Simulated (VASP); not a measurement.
Input:

```
AlB2
1.0
    1.50275    -2.60283     0.00000
    1.50275     2.60283     0.00000
    0.00000     0.00000     3.28940
Al B
1 2
Cartesian
  0.00000   0.00000   0.00000
  1.50275   0.86761   1.64470
  1.50275  -0.86761   1.64470
```

Method: optB86b-vdW, VASP's PBE PAW potentials (set 64) (plane waves; VASP). Run with 520 eV cut-off, Gaussian smearing of 0.050 eV, potentials Al B.

Q: Predict the band gap (along the path) with the smallest direct gap where there is one.

A: 
```json
{
  "band gap (along the path)": "none (metal, semimetal or under 0.01 eV)"
}
```

The absolute energy has meaning only against runs of the same code, potentials and settings.

The compound is AlB2 in the AlB2 type structure. It was relaxed first. The electron count is odd and the run is not spin-polarised, which forces a metal.
